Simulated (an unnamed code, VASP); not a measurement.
## TiSi2As4 (TiSi2As4 monolayer): VASP beside the unnamed code

Aim: how closely do two programs agree when they are given the same cell, functional and k mesh? Of the first pair: The structure shown is the start of the unnamed-code relaxation below; VASP solves that cell, so the two are compared at the walk's first step.

Method: plane waves, with VASP 6.6.1 beside it; PBEsol with D3(BJ), in the unnamed code.

**1. The starting structure**

The cell holds 7 atoms: 4 As, 2 Si and 1 Ti. Its edges and angles: a = 3.630 Å, b = 3.630 Å, c = 49.195 Å, α = 90.0°, β = 90.0°, γ = 120.0°. Vacuum lies along c.

As a file:

```cif
data_structure
_symmetry_space_group_name_H-M 'P 1'
_symmetry_Int_Tables_number 1
_cell_length_a 3.6300
_cell_length_b 3.6300
_cell_length_c 49.1951
_cell_angle_alpha 90.000
_cell_angle_beta 90.000
_cell_angle_gamma 120.000
_cell_volume 561.39
loop_
_atom_site_label
_atom_site_type_symbol
_atom_site_fract_x
_atom_site_fract_y
_atom_site_fract_z
_atom_site_occupancy
As1 As 0.00000 0.00000 0.40756 1
As2 As 0.33333 0.66667 0.46838 1
As3 As 0.33333 0.66667 0.53162 1
As4 As 0.00000 0.00000 0.59244 1
Si5 Si 0.33333 0.66667 0.42305 1
Si6 Si 0.33333 0.66667 0.57695 1
Ti7 Ti 0.00000 0.00000 0.50000 1
```

**2. The unnamed code: relaxation, PBEsol with D3(BJ)**

The unnamed code runs on its default PAW (the set named soft_2) files.

The two programs are compared at the cell with which this relaxation starts, whose forces are those of its first step.

Input file input.yaml:

```yaml
crystal:
  lattice:
    - [3.63, 0.0, 0.0]
    - [-1.815, 3.1436722157, 0.0]
    - [0.0, 0.0, 49.1950835233]
  atoms:
    - { symbol: As, position: [0.0, 0.0, 0.4075610521] }
    - { symbol: Si, position: [0.3333333333, 0.6666666667, 0.4230498179] }
    - { symbol: As, position: [0.3333333333, 0.6666666667, 0.4683795509] }
    - { symbol: Ti, position: [0.0, 0.0, 0.5] }
    - { symbol: As, position: [0.3333333333, 0.6666666667, 0.5316204491] }
    - { symbol: Si, position: [0.3333333333, 0.6666666667, 0.5769501821] }
    - { symbol: As, position: [0.0, 0.0, 0.5924389479] }
  periodic: [true, true, false]
kpoints:
  mp_grid: { grid: [12, 12, 1] }
hamiltonian:
  xc: pbesol
  dispersion: d3bj
scf:
  occupations: { method: fermi_dirac, width: 0.05 }
  convergence: { dr2_threshold: 1.0e-09 }
relax:
  f_tol: 0.004
  max_steps: 90
  cell: {}
output:
  write_potential: true
  write_density: true
  volumetric_format: npy
```

Command:

```bash
dft run input.yaml --threads 4 --pin off --max-ram 12288MiB --backend cpu --events-out ev --progress --plain --runs-dir out
```

Numbers of over 12 decimals in the logs are rounded to 6 here.

The log of the run:

```text
Warning: relax.cell: scf.convergence.dr2_threshold = 1e-9 eV is looser than the 1.91979526068e-10 eV advised for a relaxation that steers and ends on the stress (1e-10 eV for each atom of the cell: 7, times the square of relax.cell.stress_2d_tol = 0.05 N/m over 19.1 Å (the atoms' height at the walk's start and 5 Å past either face), 2.618e-2 GPa, over a crystal's default 0.05). What an SCF threshold leaves in a stress goes as its square root, and in the free energy as the threshold itself, and one threshold admits the most on a small cell: [figures from the program's tests cut] Set scf.convergence.dr2_threshold to 1.91979526068e-10 eV or tighter. [rest of the remark cut]
Engine: dft, aarch64-unknown-linux-gnu
Pseudopotentials: kind: paw
Pseudopotential: As, paw, valence charge 15, recommended cutoff 420 eV (normal), As.paw
Pseudopotential: Si, paw, valence charge 4, recommended cutoff 420 eV (normal), Si.paw
Pseudopotential: Ti, paw, valence charge 12, recommended cutoff 420 eV (normal), Ti.paw
Functional definition: PBEsol
  exchange = pbesol_x
  correlation = pbesol_c
Crystal: 7 atoms, lattice volume = 561.391 Å³
Basis set: ecut = 420 eV, 10833 PW (Γ), exchange–correlation on 50×50×720 points (8 copies of the dense FFT grid, shifted against one another)
Bands: 48, of which v1, the nominal top of the filled ones, is band 40 counted from 1 (39 counted from 0)
Symmetry: 12 space group operations
Space group: P-6m2 (ITA 187), of the structure as read, at distance tolerance 8.2e-5 Å
k-points: 19 of 144 (time reversal used)
Non-local potential: As, projectors of the file, l = 0: 2, l = 1: 2, l = 2: 3, l = 3: 1
Non-local potential: Si, projectors of the file, l = 0: 2, l = 1: 2, l = 2: 2
Non-local potential: Ti, projectors of the file, l = 0: 3, l = 1: 2, l = 2: 3, l = 3: 1
PAW form: soft (Blöchl's): semilocal exchange-correlation on the pseudo side does not see the compensation charge
PAW frozen core: As, regenerated for the run's functional, and the local potential with it (the file was generated under x = pbe(κ = 0.804, μ = 0.219515), c = pbe(β = 0.066725))
PAW frozen core: Si, regenerated for the run's functional, and the local potential with it (the file was generated under x = pbe(κ = 0.804, μ = 0.219515), c = pbe(β = 0.066725))
PAW frozen core: Ti, regenerated for the run's functional, and the local potential with it (the file was generated under x = pbe(κ = 0.804, μ = 0.219515), c = pbe(β = 0.066725))
PAW one-centre angular grid: As, 590 points (default); XC on 64 Gauss nodes
PAW one-centre angular grid: Si, 110 points (default); XC on 64 Gauss nodes
PAW one-centre angular grid: Ti, 590 points (default); XC on 64 Gauss nodes
Initial density: superposition of atomic densities (neutral atoms: chi_scale 0, normalization atom), corrected by the library's trained network
Initial wavefunctions: pseudopotential atomic-orbital guess
Functional: x = pbesol(κ = 0.804, μ = 0.123457), c = pbesol(β = 0.046)
SCF iter   1: F=—  HF=-22971.250864 eV  |F-HF|=—  |Δ(HF+E_count)|=         —  Δρ=3.44e-3  dr2=2.83e-1  ethr=1.77e-3  ⟨swp⟩=13.9  Hψ=5281  notcnv=0  defer=9
preconditioner: auto → LDOS  [metal: Δε(μ)=0.032 eV  Ē_g=7.752 eV  σ=0.050 eV  W_gap=0.16  n_scr=30 (ndim 8)  ℏωp=8.9 eV  f_vac=0.737  D(μ)=1.60/eV (n_scr^D=10)  β→1.0]
SCF iter   2: F=—  HF=-22971.267881 eV  |F-HF|=—  |Δ(HF+E_count)|=   1.70e-2  Δρ=3.41e-3  dr2=7.25e-1  ethr=3.54e-4  ⟨swp⟩=4.8  Hψ=1887  notcnv=0  defer=29  recentre
SCF iter   3: F=—  HF=-22971.217945 eV  |F-HF|=—  |Δ(HF+E_count)|=   4.99e-2  Δρ=1.26e-3  dr2=4.05e-2  ethr=3.54e-4  ⟨swp⟩=4.3  Hψ=1524  notcnv=0  defer=29
SCF iter   4: F=—  HF=-22971.214151 eV  |F-HF|=—  |Δ(HF+E_count)|=   3.79e-3  Δρ=2.53e-4  dr2=1.78e-3  ethr=5.06e-5  ⟨swp⟩=3.2  Hψ=1507  notcnv=0  defer=25
SCF iter   5: F=—  HF=-22971.213704 eV  |F-HF|=—  |Δ(HF+E_count)|=   4.47e-4  Δρ=7.73e-5  dr2=1.27e-4  ethr=2.22e-6  ⟨swp⟩=3.0  Hψ=1433  notcnv=0  defer=25
SCF iter   6: F=—  HF=-22971.213709 eV  |F-HF|=—  |Δ(HF+E_count)|=   4.99e-6  Δρ=2.59e-5  dr2=8.51e-6  ethr=1.58e-7  ⟨swp⟩=3.8  Hψ=2036  notcnv=0  defer=25
SCF iter   7: F=—  HF=-22971.213704 eV  |F-HF|=—  |Δ(HF+E_count)|=   4.31e-6  Δρ=1.26e-5  dr2=2.75e-6  ethr=1.06e-8  ⟨swp⟩=3.4  Hψ=1940  notcnv=0  defer=25
[...]
Initial wavefunctions: pseudopotential atomic-orbital guess (no wavefunctions were taken with the density)
iter 1 solved again at ethr=1.09e-6 eV; its pass at ethr=3.10e-3 eV (dr2=8.76e-4 eV) is discarded
SCF iter   1: F=—  HF=-22972.497032 eV  |F-HF|=—  |Δ(HF+E_count)|=         —  Δρ=6.30e-6  dr2=6.12e-8  ethr=1.09e-6  ⟨swp⟩=5.8  Hψ=8170  notcnv=0
eigensolver tolerance schedule: the retry pair's looser diagonalisation over-reported the residual by 14322.83 of it (diagonalisation noise at an unbounded share of the residual, at the tolerance the schedule requests for it); recorded, not acted on — ethr = c·dr2/N_el stays at c = 1.0e-1
SCF iter   2: F=—  HF=-22972.497013 eV  |F-HF|=—  |Δ(HF+E_count)|=   1.90e-5  Δρ=2.43e-6  dr2=7.28e-8  ethr=7.64e-11  ⟨swp⟩=5.4  Hψ=3146  notcnv=0
SCF iter   3: F=—  HF=-22972.497013 eV  |F-HF|=—  |Δ(HF+E_count)|=   5.99e-8  Δρ=1.37e-6  dr2=5.35e-8  ethr=7.64e-11  ⟨swp⟩=2.7  Hψ=1713  notcnv=0
SCF iter   4: F=—  HF=-22972.497012 eV  |F-HF|=—  |Δ(HF+E_count)|=   6.74e-9  Δρ=4.77e-7  dr2=4.00e-9  ethr=6.69e-11  ⟨swp⟩=2.9  Hψ=1355  notcnv=0
SCF iter   5: F=-22972.497012 eV  HF=-22972.497012 eV  |F-HF|=4.58e-10  |Δ(HF+E_count)|=  6.04e-10  Δρ=1.67e-7  dr2=4.26e-10  ethr=1.25e-12  ⟨swp⟩=13.0  Hψ=8121  notcnv=0
SCF 7 converged in 5 iterations: F = -22972.497012 eV  dr2 = 4.26e-10
relax step   7: F+E_penalty+E_count = -22972.49701250 eV  Δ(F+E_penalty+E_count) = +3.294e-4 eV  max|allowed force component| = 1.588e-3 eV/Å  Δτ_max = 0.0000 Å  P = -0.012 N/m  Ω = 551.451 Å³  fix = [c, alpha, beta]  reactions: c -0.000 N/m  stress off target by 1.22e-2 N/m on what of the cell is left free  SCF on the basis re-selected at this cell (its energy is not comparable with the rows above)  (5 SCF iters)
basis re-selected at this cell: Δ(F+E_penalty+E_count) = +3.294e-4 eV, ΔP = -0.006 N/m vs the last step (what re-selecting the basis moved, of the pressure what is left beyond the Pulay correction that the steps carried, after the strain that the cell walked since its last selection, with what the two solves' SCF thresholds leave and, on support functions, any second-order correction that the steps lacked; it is no m [...]
WARN: The output density's exchange-correlation potential varies sharply where the density is thin. Do not read a vacuum level from v_tot or v_xc, or from such a field of the output density. On a cell that repeats whose density bears no net charge and no dipole along the vacuum's axis use v_es (v_loc + v_h of the components); under efield.dipole_correction with no amplitude use v_es + v_field, which holds any externa [...]
SCF converged after 5 iterations
Free energy (F): -22972.497012 eV
Harris-Foulkes:  -22972.497012 eV  (|F-HF|=4.58e-10)
Internal energy: -22972.484098 eV  (E = F + TS)
E sigma→0 (E₀):  -22972.490555 eV
Entropy (-TS):   -0.012914 eV (-1.845 meV/atom)
Fermi energy:    -5.096584 eV
--- Per-component energies (eV) ---
  E_band       = -2279.380197
  E_kinetic    = 771.007342
  E_local      = -442123.170730  (includes V_loc(G=0)·N_el)
  E_nonlocal   = -2612.173275
  E_hartree    = 220735.486716
  E_xc         = -523.212485
  E_vxc        = -535.242287  (∫ρ·V_xc dr)
  E_paw        = -9192.145151  (= ΣΔE_a)
  E_vpaw       = 749.218964  (= ΣTr[D̂ρ^β])
  E_aug_tail   = 0.000173  (compensation charges beyond the density's cutoff)
  E_ewald      = 209969.797609
  E_disp       = -2.142518  (pairwise vdW)
  E_core_change = 4.068220  (= ΣΔE_core)
  E_smearing   = -0.012914  (= −TS)
  E_closure    = 0.000000  (closes the sum)
  Σ components = -22972.497012   (vs F -22972.497012, Δ=0.00e0)
--- Forces (eV/Å), atoms counted from 1 ---
  atom   1  As     0.00000000    -0.00000000    -0.00095610
  atom   2  Si    -0.00000000    -0.00000000    -0.00048029
  atom   3  As    -0.00000000    -0.00000000     0.00158839
  atom   4  Ti     0.00000000    -0.00000000     0.00000000
  atom   5  As    -0.00000000    -0.00000000    -0.00158839
  atom   6  Si     0.00000000    -0.00000000     0.00048029
  atom   7  As     0.00000000    -0.00000000     0.00095610
  max |Σ_I F_I| component: 1.65e-16 eV/Å
--- 2D stress c σ (N/m, compression-positive) ---
       -0.012223       0.000000       0.000000
        0.000000      -0.012223       0.000000
        0.000000       0.000000       0.000000
  P = ½ c Tr σ = -0.0122 N/m
--- Band table (eV; the first three rows and the last of 19) ---
  k-point 0: bands = [... 36 lower, -5.5660, -5.5660, -4.9580, -4.9580, -4.4274, -2.4671, -2.4271, -2.2123, ... 4 higher]
  k-point 1: bands = [... 36 lower, -5.9061, -5.7273, -5.1323, -5.0717, -4.3987, -2.5357, -2.4474, -2.0512, ... 4 higher]
  k-point 2: bands = [... 36 lower, -6.1305, -5.8785, -5.6314, -5.3493, -4.4967, -2.9265, -2.9169, -2.1200, ... 4 higher]
  k-point 18: bands = [... 36 lower, -7.6813, -7.6495, -6.5182, -5.8405, -4.1918, -3.5041, -3.4450, -3.2456, ... 4 higher]
  the weakly bound empty levels are not read free of the cell's end (no_gap_told)
--- Relaxed structure (6 steps of the walk, 6 accepted, 1 SCFs on fresh bases) ---
  F+E_penalty+E_count = -22972.49701250 eV   max|allowed force component| = 1.588e-3 eV/Å   (the final SCF, on the basis selected at the relaxed cell)
  cell:  # Å, volume = 551.4511 Å³
    - [3.597720, 0, 0.0]
    - [-1.798860, 3.115717, 0.0]
    - [0.0, 0.0, 49.1950835233]
  atoms:
    - { symbol: As, position: [1.0573552618554993e-17, -5.135725556199064e-17, 0.400134] }
    - { symbol: Si, position: [0.333333, 0.666667, 0.422617] }
    - { symbol: As, position: [0.333333, 0.666667, 0.469867] }
    - { symbol: Ti, position: [1.0573552618555006e-17, -5.135725556199063e-17, 0.5] }
    - { symbol: As, position: [0.333333, 0.666667, 0.530133] }
    - { symbol: Si, position: [0.333333, 0.666667, 0.577383] }
    - { symbol: As, position: [1.0573552618554993e-17, -5.135725556199064e-17, 0.599866] }
```

The job ended after 2 min (4 threads of Arm Neoverse V1, shared host; peak memory 1.2 GiB).

Reading the cycles: dr2 is the Hartree energy of the density residual (eV), the measure of convergence; HF is the Harris–Foulkes estimate of the energy, which meets the free energy F at convergence.

(Part 1 of 2 ends here.)

[Lines on the potential files, build, host, timing and source positions are cut from VASP's logs without a mark.]

[Logs are printed without paths, hosts, clocks, repeated set-up lines and the standing remarks that a program may print on its own settings, such as how far it seeks lower states.]

[Hosts, paths, dates, database ids (printed as entryN), source tags and the programs' standing remarks are cut or masked in the printed files.]

[VASP runs that did not converge can be left out without a line of their own.]
